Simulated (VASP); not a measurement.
# A VASP study of Gd (Gadolinium) (LDA + U): structure first, properties next

What structure does Gd (Gadolinium) take at this level, and what are its properties? The steps: magnetic start: ferromagnetic, magnetic start: antiferromagnetic within the cell, magnetic start: antiferromagnetic, q = (0, 0, 1/2), magnetic start: antiferromagnetic, q = (1/2, 1/2, 1/2), magnetic start: antiferromagnetic, q = (1/2, 1/2, 0), the orders side by side, full relaxation (LDA + U), second relaxation, single point with fields (LDA + U), bands along the symmetry lines (LDA + U), density of states (LDA + U), field gradients at the nuclei (LDA + U) and optical spectrum (LDA + U). The start is a cell from a database of measured crystal structures.

Main program and level: VASP 6.6.1; LDA, DFT+U (Gd f 5 eV), spin-polarised from a ferromagnetic start; plane waves and PAW (Gd), in the first sound run; inputs show where later runs differ.

## Step 1: The structure

Symmetry: P6_3/mmc, No. 194, hexagonal system. The conventional cell has a = 3.636 Å, b = 3.636 Å, c = 5.783 Å, α = 90.00°, β = 90.00°, γ = 120.00°. Gd has 12 Gd at 3.57 to 3.64 Å nearest.

## Step 2: Magnetic start: ferromagnetic

The properties of a magnet depend on its order, so a few collinear patterns are compared first on the cell as listed, beginning with all moments parallel. LDA, the lowest rung, knows the local density alone. A Hubbard U penalises fractional filling of the localised shell, which semilocal functionals favour.

The input, INCAR:

```
SYSTEM = Gd
PREC = Accurate
ENCUT = 450
EDIFF = 1E-06
NELM = 150
ISMEAR = 1
SIGMA = 0.2
LREAL = .FALSE.
ALGO = Normal
GGA = CA
NBANDS = 34
ISPIN = 2
MAGMOM = 7 7
LDAU = .TRUE.
LDAUTYPE = 2
LDAUL = 3
LDAUU = 5
LDAUJ = 0
LDAUPRINT = 1
LASPH = .TRUE.
LMAXMIX = 6
AMIX = 0.2
BMIX = 1E-04
AMIX_MAG = 0.8
BMIX_MAG = 1E-04
LORBIT = 11
LWAVE = .FALSE.
LCHARG = .FALSE.
KPAR = 4
ISIF = 2
```

The input, POSCAR:

```
Gd
1.0
    3.6360000000      0.0000000000      0.0000000000
   -1.8180000000      3.1488683682      0.0000000000
    0.0000000000      0.0000000000      5.7826000000
Gd
2
Direct
    0.3333333333      0.6666666667      0.2500000000
    0.6666666667      0.3333333333      0.7500000000
```

The input, KPOINTS:

```
Automatic mesh
0
Gamma
7 7 4
0 0 0
```

PAW data sets: Gd (PBE family, release 64).

Run with:

```
$ mpirun -np 4 vasp_std
```

The log of the run:

```text
[banner, memory and clock lines left out]
running    4 mpi-ranks, on    1 nodes
 distrk:  each k-point on    1 cores,    4 groups
 distr:  one band on    1 cores,    1 groups

 POSCAR found type information on POSCAR Gd
 POSCAR found :  1 types and       2 ions
|                                                                             |
|               ----> ADVICE to this user running VASP <----                  |
|                                                                             |
|     You enforced a specific xc type in the INCAR file but a different       |
|     [... a line on the potential file left out ...]
|     I HOPE YOU KNOW WHAT YOU ARE DOING!                                     |
|                                                                             |

 LDA part: xc-table for (Slater(with rela. corr.)+CA(PZ))
 , standard interpolation
 POSCAR, INCAR and KPOINTS ok, starting setup
 FFT: planning ... GRIDC
 FFT: planning ... GRID_SOFT
 FFT: planning ... GRID
 WAVECAR not read
 entering main loop
       N       E                     dE             d eps       ncg     rms          rms(c)
DAV:   1     0.258075575817E+03    0.25808E+03   -0.10561E+04  4632   0.461E+03
DAV:   2     0.431692914569E+02   -0.21491E+03   -0.18525E+03  4680   0.433E+02
DAV:   3    -0.441873944624E+01   -0.47588E+02   -0.46039E+02  5300   0.149E+02
DAV:   4    -0.123388382071E+02   -0.79201E+01   -0.78600E+01  6334   0.506E+01
DAV:   5    -0.132240124817E+02   -0.88517E+00   -0.88275E+00  6278   0.169E+01    0.535E+01
DAV:   6    -0.219474139830E+02   -0.87234E+01   -0.85554E+00  5324   0.859E+01    0.358E+01
DAV:   7    -0.226134811109E+02   -0.66607E+00   -0.17829E+00  5816   0.161E+01    0.431E+01
DAV:   8    -0.226372928735E+02   -0.23812E-01   -0.20935E-01  6200   0.231E+00    0.551E+01
DAV:   9    -0.226362296555E+02    0.10632E-02   -0.53058E-02  5070   0.248E+00    0.339E+01
DAV:  10    -0.226401682166E+02   -0.39386E-02   -0.39533E-02  5654   0.150E+00    0.623E+00
DAV:  11    -0.226425056173E+02   -0.23374E-02   -0.37905E-03  6004   0.393E-01    0.141E+00
DAV:  12    -0.226417826365E+02    0.72298E-03   -0.10558E-03  5150   0.407E-01    0.105E+00
DAV:  13    -0.226414647829E+02    0.31785E-03   -0.83124E-04  5798   0.270E-01    0.130E+00
DAV:  14    -0.226414210099E+02    0.43773E-04   -0.32816E-04  5914   0.746E-02    0.256E-01
DAV:  15    -0.226414071429E+02    0.13867E-04   -0.72141E-05  5332   0.117E-01    0.435E-02
DAV:  16    -0.226414055029E+02    0.16400E-05   -0.16181E-05  5982   0.385E-02    0.102E-01
DAV:  17    -0.226414054258E+02    0.77114E-07   -0.14444E-06  3606   0.850E-03
   1 F= -.22641405E+02 E0= -.22641602E+02  d E =0.589972E-03  mag=    15.4889
```

Run time: 25 s. Hardware: 4 MPI ranks of Intel Xeon 6975P-C (Granite Rapids), shared host; peak memory 0.81 GiB.

Lines that name or quote the potential files are left out of all logs, and their timing lines are given in words.

Parts of OUTCAR (step 2):

```text
ion  position               nearest neighbor table
   1  0.333  0.667  0.250-
   2  0.667  0.333  0.750-

  LATTYP: Found a hexagonal cell.
 ALAT       =     3.6360000000
 C/A-ratio  =     1.5903740374

 Subroutine GETGRP returns: Found 24 space group operations
 (whereof 12 operations were pure point group operations)

The static configuration has the point symmetry D_3d.
 The point group associated with its full space group is D_6h.

 Found     24 irreducible k-points:

   k-points           NKPTS =     24   k-points in BZ     NKDIM =     24   number of bands    NBANDS=     34

   dimension x,y,z NGX =    28 NGY =   28 NGZ =   40
   dimension x,y,z NGXF=    56 NGYF=   56 NGZF=   80

   ENCUT  =  450.0 eV  33.07 Ry    5.75 a.u.   6.29  6.29 10.00*2*pi/ulx,y,z

   NELECT =      36.0000    total number of electrons

 k-points in reciprocal lattice and weights: Automatic mesh
   0.00000000  0.00000000  0.00000000       0.005
   0.14285714 -0.00000000  0.00000000       0.031
   0.28571429  0.00000000  0.00000000       0.031
   0.42857143 -0.00000000  0.00000000       0.031
   0.14285714  0.14285714  0.00000000       0.031
   0.28571429  0.14285714  0.00000000       0.061
   0.42857143  0.14285714  0.00000000       0.031
   0.28571429  0.28571429  0.00000000       0.031
   0.00000000  0.00000000  0.25000000       0.010
[...]
0.42857143  0.14285714  0.50000000       0.031
   0.28571429  0.28571429  0.50000000       0.031

atom =   1  type =  1  l = 3

 onsite density matrix

spin component  1

  0.9901  0.0000  0.0000  0.0000 -0.0000  0.0000 -0.0000
  0.0000  0.9895 -0.0000 -0.0000 -0.0000  0.0000  0.0000
  0.0000 -0.0000  0.9891 -0.0000 -0.0000  0.0000  0.0000
  0.0000 -0.0000 -0.0000  0.9900  0.0000  0.0000 -0.0000
 -0.0000 -0.0000 -0.0000  0.0000  0.9891  0.0000  0.0000
  0.0000  0.0000  0.0000  0.0000  0.0000  0.9895 -0.0000
 -0.0000  0.0000  0.0000 -0.0000  0.0000 -0.0000  0.9891

spin component  2

  0.0014 -0.0000  0.0000  0.0000 -0.0000 -0.0000  0.0000
 -0.0000  0.0014 -0.0000  0.0000 -0.0000 -0.0000 -0.0000
  0.0000 -0.0000  0.0008  0.0000 -0.0000 -0.0000  0.0000
  0.0000  0.0000  0.0000  0.0009  0.0000  0.0000  0.0000
 -0.0000 -0.0000 -0.0000  0.0000  0.0008 -0.0000  0.0000
 -0.0000 -0.0000 -0.0000  0.0000 -0.0000  0.0014  0.0000
  0.0000 -0.0000  0.0000  0.0000  0.0000  0.0000  0.0007

 occupancies and eigenvectors

  o =  0.0007  v =  0.0000  0.0000  0.0000  0.0000  0.0000  0.0000  0.0000 -0.0000 -0.0000 -0.0000  0.0000 -0.0000  0.0000  1.0000      0.0000  0.0000  0.0000  0.0000  0.0000  0.0000  0.0000  0.0000  0.0000  0.0000  0.0000  0.0000  0.0000  0.0000
  o =  0.0008  v =  0.0000  0.0000  0.0000  0.0000  0.0000  0.0000  0.0000 -0.0000  0.0000  0.0004 -0.0000  1.0000 -0.0000  0.0000      0.0000  0.0000  0.0000  0.0000  0.0000  0.0000  0.0000  0.0000  0.0000  0.0000  0.0000  0.0000  0.0000  0.0000
  o =  0.0008  v =  0.0000  0.0000  0.0000  0.0000  0.0000  0.0000  0.0000 -0.0000  0.0000  1.0000 -0.0000 -0.0004  0.0000 -0.0000      0.0000  0.0000  0.0000  0.0000  0.0000  0.0000  0.0000  0.0000  0.0000  0.0000  0.0000  0.0000  0.0000  0.0000
  o =  0.0009  v =  0.0000  0.0000  0.0000  0.0000  0.0000  0.0000  0.0000  0.0000 -0.0000 -0.0000 -1.0000 -0.0000  0.0000  0.0000      0.0000  0.0000  0.0000  0.0000  0.0000  0.0000  0.0000  0.0000  0.0000  0.0000  0.0000  0.0000  0.0000  0.0000
  o =  0.0014  v =  0.0000  0.0000  0.0000  0.0000  0.0000  0.0000  0.0000  0.0000  0.9640 -0.0000  0.0000  0.0000  0.2659  0.0000      0.0000  0.0000  0.0000  0.0000  0.0000  0.0000  0.0000  0.0000  0.0000  0.0000  0.0000  0.0000  0.0000  0.0000
  o =  0.0014  v =  0.0000  0.0000  0.0000  0.0000  0.0000  0.0000  0.0000 -0.0000  0.2659 -0.0000 -0.0000 -0.0000 -0.9640  0.0000      0.0000  0.0000  0.0000  0.0000  0.0000  0.0000  0.0000  0.0000  0.0000  0.0000  0.0000  0.0000  0.0000  0.0000
  o =  0.0014  v =  0.0000  0.0000  0.0000  0.0000  0.0000  0.0000  0.0000 -1.0000  0.0000 -0.0000 -0.0000  0.0000  0.0000 -0.0000      0.0000  0.0000  0.0000  0.0000  0.0000  0.0000  0.0000  0.0000  0.0000  0.0000  0.0000  0.0000  0.0000  0.0000
  o =  0.9891  v =  0.0000  0.0000 -0.0000 -0.0000 -0.0000  0.0000  1.0000  0.0000  0.0000  0.0000  0.0000  0.0000  0.0000  0.0000      0.0000  0.0000  0.0000  0.0000  0.0000  0.0000  0.0000  0.0000  0.0000  0.0000  0.0000  0.0000  0.0000  0.0000
  o =  0.9891  v =  0.0000  0.0000 -0.0000 -0.0000 -1.0000 -0.0000 -0.0000  0.0000  0.0000  0.0000  0.0000  0.0000  0.0000  0.0000      0.0000  0.0000  0.0000  0.0000  0.0000  0.0000  0.0000  0.0000  0.0000  0.0000  0.0000  0.0000  0.0000  0.0000
  o =  0.9891  v = -0.0000  0.0000  1.0000  0.0000 -0.0000 -0.0000 -0.0000  0.0000  0.0000  0.0000  0.0000  0.0000  0.0000  0.0000      0.0000  0.0000  0.0000  0.0000  0.0000  0.0000  0.0000  0.0000  0.0000  0.0000  0.0000  0.0000  0.0000  0.0000
  o =  0.9895  v =  0.0000 -0.9640  0.0000  0.0000 -0.0000 -0.2660  0.0000  0.0000  0.0000  0.0000  0.0000  0.0000  0.0000  0.0000      0.0000  0.0000  0.0000  0.0000  0.0000  0.0000  0.0000  0.0000  0.0000  0.0000  0.0000  0.0000  0.0000  0.0000
  o =  0.9895  v =  0.0000  0.2660 -0.0000  0.0000  0.0000 -0.9640  0.0000  0.0000  0.0000  0.0000  0.0000  0.0000  0.0000  0.0000      0.0000  0.0000  0.0000  0.0000  0.0000  0.0000  0.0000  0.0000  0.0000  0.0000  0.0000  0.0000  0.0000  0.0000
  o =  0.9900  v = -0.0000 -0.0000 -0.0000  1.0000 -0.0000  0.0000  0.0000  0.0000  0.0000  0.0000  0.0000  0.0000  0.0000  0.0000      0.0000  0.0000  0.0000  0.0000  0.0000  0.0000  0.0000  0.0000  0.0000  0.0000  0.0000  0.0000  0.0000  0.0000
  o =  0.9901  v =  1.0000  0.0000  0.0000  0.0000 -0.0000  0.0000 -0.0000  0.0000  0.0000  0.0000  0.0000  0.0000  0.0000  0.0000      0.0000  0.0000  0.0000  0.0000  0.0000  0.0000  0.0000  0.0000  0.0000  0.0000  0.0000  0.0000  0.0000  0.0000

atom =   2  type =  1  l = 3

 onsite density matrix

spin component  1

  0.9901  0.0000  0.0000  0.0000 -0.0000  0.0000  0.0000
  0.0000  0.9895 -0.0000 -0.0000  0.0000  0.0000  0.0000
  0.0000 -0.0000  0.9891 -0.0000 -0.0000 -0.0000  0.0000
  0.0000 -0.0000 -0.0000  0.9900  0.0000  0.0000 -0.0000
 -0.0000  0.0000 -0.0000  0.0000  0.9891  0.0000  0.0000
  0.0000  0.0000 -0.0000  0.0000  0.0000  0.9895  0.0000
  0.0000  0.0000  0.0000 -0.0000  0.0000  0.0000  0.9891

spin component  2

  0.0014  0.0000  0.0000  0.0000 -0.0000  0.0000 -0.0000
  0.0000  0.0014 -0.0000  0.0000  0.0000 -0.0000 -0.0000
  0.0000 -0.0000  0.0008 -0.0000 -0.0000  0.0000  0.0000
  0.0000  0.0000 -0.0000  0.0009 -0.0000  0.0000  0.0000
 -0.0000  0.0000 -0.0000 -0.0000  0.0008  0.0000  0.0000
  0.0000 -0.0000  0.0000  0.0000  0.0000  0.0014 -0.0000
[...]
o =  0.0008  v =  0.0000  0.0000  0.0000  0.0000  0.0000  0.0000  0.0000 -0.0000 -0.0000  0.0004 -0.0000  1.0000 -0.0000  0.0000      0.0000  0.0000  0.0000  0.0000  0.0000  0.0000  0.0000  0.0000  0.0000  0.0000  0.0000  0.0000  0.0000  0.0000
  o =  0.0008  v =  0.0000  0.0000  0.0000  0.0000  0.0000  0.0000  0.0000  0.0000 -0.0000 -1.0000 -0.0000  0.0004  0.0000  0.0000      0.0000  0.0000  0.0000  0.0000  0.0000  0.0000  0.0000  0.0000  0.0000  0.0000  0.0000  0.0000  0.0000  0.0000
  o =  0.0009  v =  0.0000  0.0000  0.0000  0.0000  0.0000  0.0000  0.0000 -0.0000 -0.0000 -0.0000  1.0000  0.0000 -0.0000 -0.0000      0.0000  0.0000  0.0000  0.0000  0.0000  0.0000  0.0000  0.0000  0.0000  0.0000  0.0000  0.0000  0.0000  0.0000
  o =  0.0014  v =  0.0000  0.0000  0.0000  0.0000  0.0000  0.0000  0.0000 -0.0000  0.0075 -0.0000  0.0000 -0.0000  1.0000  0.0000      0.0000  0.0000  0.0000  0.0000  0.0000  0.0000  0.0000  0.0000  0.0000  0.0000  0.0000  0.0000  0.0000  0.0000
  o =  0.0014  v =  0.0000  0.0000  0.0000  0.0000  0.0000  0.0000  0.0000  0.0000 -1.0000  0.0000  0.0000 -0.0000  0.0075  0.0000      0.0000  0.0000  0.0000  0.0000  0.0000  0.0000  0.0000  0.0000  0.0000  0.0000  0.0000  0.0000  0.0000  0.0000
  o =  0.0014  v =  0.0000  0.0000  0.0000  0.0000  0.0000  0.0000  0.0000 -1.0000 -0.0000 -0.0000 -0.0000  0.0000 -0.0000  0.0000      0.0000  0.0000  0.0000  0.0000  0.0000  0.0000  0.0000  0.0000  0.0000  0.0000  0.0000  0.0000  0.0000  0.0000
  o =  0.9891  v =  0.0000 -0.0000  0.0000  0.0000  0.0000  0.0000 -1.0000  0.0000  0.0000  0.0000  0.0000  0.0000  0.0000  0.0000      0.0000  0.0000  0.0000  0.0000  0.0000  0.0000  0.0000  0.0000  0.0000  0.0000  0.0000  0.0000  0.0000  0.0000
  o =  0.9891  v =  0.0000  0.0000 -0.0000 -0.0000 -1.0000 -0.0000 -0.0000  0.0000  0.0000  0.0000  0.0000  0.0000  0.0000  0.0000      0.0000  0.0000  0.0000  0.0000  0.0000  0.0000  0.0000  0.0000  0.0000  0.0000  0.0000  0.0000  0.0000  0.0000
  o =  0.9891  v = -0.0000 -0.0000  1.0000 -0.0000 -0.0000  0.0000 -0.0000  0.0000  0.0000  0.0000  0.0000  0.0000  0.0000  0.0000      0.0000  0.0000  0.0000  0.0000  0.0000  0.0000  0.0000  0.0000  0.0000  0.0000  0.0000  0.0000  0.0000  0.0000
  o =  0.9895  v = -0.0000  0.9989  0.0000 -0.0000  0.0000  0.0468 -0.0000  0.0000  0.0000  0.0000  0.0000  0.0000  0.0000  0.0000      0.0000  0.0000  0.0000  0.0000  0.0000  0.0000  0.0000  0.0000  0.0000  0.0000  0.0000  0.0000  0.0000  0.0000
  o =  0.9895  v =  0.0000  0.0468  0.0000  0.0000  0.0000 -0.9989 -0.0000  0.0000  0.0000  0.0000  0.0000  0.0000  0.0000  0.0000      0.0000  0.0000  0.0000  0.0000  0.0000  0.0000  0.0000  0.0000  0.0000  0.0000  0.0000  0.0000  0.0000  0.0000
  o =  0.9900  v = -0.0000 -0.0000  0.0000  1.0000 -0.0000  0.0000  0.0000  0.0000  0.0000  0.0000  0.0000  0.0000  0.0000  0.0000      0.0000  0.0000  0.0000  0.0000  0.0000  0.0000  0.0000  0.0000  0.0000  0.0000  0.0000  0.0000  0.0000  0.0000
  o =  0.9901  v =  1.0000  0.0000  0.0000  0.0000 -0.0000  0.0000  0.0000  0.0000  0.0000  0.0000  0.0000  0.0000  0.0000  0.0000      0.0000  0.0000  0.0000  0.0000  0.0000  0.0000  0.0000  0.0000  0.0000  0.0000  0.0000  0.0000  0.0000  0.0000

 average (electrostatic) potential at core
       1 -43.1221       2 -43.1221

 E-fermi :   2.7369

 spin component 1
 k-point     1 :       0.0000    0.0000    0.0000
  band No.  band energies     occupation
    ...
     20      -4.7349      1.00000
     21      -4.7117      1.00000
     22      -4.7071      1.00000
     23      -2.3134      1.00000
     24       0.2449      1.00000
     25       3.8312     -0.00000
     26       3.9349     -0.00000
     27       3.9349     -0.00000
     28       4.1080     -0.00000
     29       4.5576     -0.00000
    ...

 k-point     2 :       0.1429   -0.0000    0.0000
  band No.  band energies     occupation
    ...
     20      -4.7408      1.00000
     21      -4.7250      1.00000
     22      -4.7180      1.00000
     23      -1.8453      1.00000
     24       0.6893      1.00000
     25       3.1789     -0.00383
     26       3.1861     -0.00333
     27       4.1113     -0.00000
     28       4.3991     -0.00000
     29       4.6611     -0.00000
    ...

 k-point     3 :       0.2857    0.0000    0.0000
  band No.  band energies     occupation
    ...
     22      -4.7197      1.00000
     23      -0.6806      1.00000
     24       1.3036      1.00000
     25       2.1029      1.00004
     26       2.6221      0.90798
     27       3.6860     -0.00000
     28       4.0951     -0.00000
     29       4.1242     -0.00000
     30       5.6980     -0.00000
     31       5.7335     -0.00000
    ...

 k-point     4 :       0.4286   -0.0000    0.0000
  band No.  band energies     occupation
    ...
     22      -4.7174      1.00000
     23       0.4045      1.00000
     24       1.0256      1.00000
     25       1.4413      1.00000
     26       2.6311      0.88556
     27       3.7118     -0.00000
     28       3.8100     -0.00000
     29       4.2803     -0.00000
     30       7.3502      0.00000
     31       7.4677      0.00000
    ...

 k-point     5 :       0.1429    0.1429    0.0000
  band No.  band energies     occupation
    ...
     22      -4.7294      1.00000
     23      -1.0071      1.00000
     24       1.3730      1.00000
     25       2.4166      1.02301
     26       2.5159      1.03286
     27       3.7068     -0.00000
     28       3.8906     -0.00000
     29       4.5730     -0.00000
     30       5.1126     -0.00000
     31       5.3690     -0.00000
    ...

 k-point     6 :       0.2857    0.1429    0.0000
  band No.  band energies     occupation
    ...
     22      -4.7293      1.00000
     23       0.2558      1.00000
     24       1.5455      1.00000
     25       1.6814      1.00000
     26       2.3285      1.00697
     27       3.4658     -0.00000
     28       3.9282     -0.00000
     29       4.0537     -0.00000
     30       6.0436     -0.00000
     31       6.8386      0.00000
    ...

  Total       -1.5817323     -1.5817323     -1.5897133      0.0000000      0.0000000      0.0000000
  in kB      -38.2773646    -38.2773646    -38.4705015      0.0000000      0.0000000      0.0000000
  external PRESSURE =     -38.3417436 kB  Pullay stress =       0.0000000 kB

  energy-cutoff  :      450.00
  volume of cell :       66.21
      direct lattice vectors                 reciprocal lattice vectors
     3.636000000  0.000000000  0.000000000     0.275027503  0.158787203  0.000000000
    -1.818000000  3.148868368  0.000000000     0.000000000  0.317574405  0.000000000
     0.000000000  0.000000000  5.782600000     0.000000000  0.000000000  0.172932591

 POSITION                                       TOTAL-FORCE (eV/Angst)
 -----------------------------------------------------------------------------------
     -0.00000      2.09925      1.44565        -0.000000      0.000000      0.000000
      1.81800      1.04962      4.33695         0.000000     -0.000000      0.000000
 -----------------------------------------------------------------------------------
    total drift:                                0.000000     -0.000000      0.000000

  FREE ENERGIE OF THE ION-ELECTRON SYSTEM (eV)
  ---------------------------------------------------
  free  energy   TOTEN  =       -22.6414054258 eV

  energy  without entropy=      -22.6419953980  energy(sigma->0) =      -22.64160208

 total charge
# of ion       s       p       d       f       tot
--------------------------------------------------
    1        2.073   5.531   0.617   6.929  15.150
    2        2.073   5.531   0.617   6.929  15.150
--------------------------------------------------
tot          4.147  11.062   1.234  13.857  30.300

 magnetization (x)
# of ion       s       p       d       f       tot
--------------------------------------------------
    1        0.005  -0.033   0.239   6.914   7.124
    2        0.005  -0.033   0.239   6.914   7.124
--------------------------------------------------
tot          0.010  -0.067   0.478  13.827  14.249

[... 6 further parts left out ...]
```

The k-mesh is coarse for a metal. The PAW data sets were made with PBE, a small mismatch for LDA. At this level the cell is under a tension of 3.8 GPa, so at these settings it is away from equilibrium.

Numbers from this step:

```
SCF cycles                                        : 17
electrons                                         : 36
bands                                             : 34
irreducible k-points                              : 24
symmetry operations                               : 24
free energy (TOTEN)                               : -22.64 eV
energy at zero smearing                           : -22.64 eV
Fermi energy                                      : 2.737 eV
pressure                                          : -3.834 GPa
moment of the cell, from the last line of the log : 15.49 μB
metallic, judged on the points sampled            : yes
```

Spin moment in the PAW sphere by atom:

| atom | spin moment in the PAW sphere (μB) |
| --- | --- |
| Gd1 | 7.12 |
| Gd2 | 7.12 |

The run ends ferromagnetic with a largest moment of 7.12 μB, and the mesh shows no gap.

[end of part 1 of 12]

[Lines on the potential files, build, host, timing and source positions are cut from VASP's logs without a mark.]

[Logs are printed without paths, hosts, clocks, repeated set-up lines and the standing remarks that a program may print on its own settings, such as how far it seeks lower states.]

[Hosts, paths, dates, database ids (printed as entryN), source tags and the programs' standing remarks are cut or masked in the printed files.]

[A measured line is paired with the nearest computed mode of its activity, which favours agreement.]

[In band tables of VASP the shares of atoms and orbitals are scaled to a sum of 1 inside the atoms' spheres.]
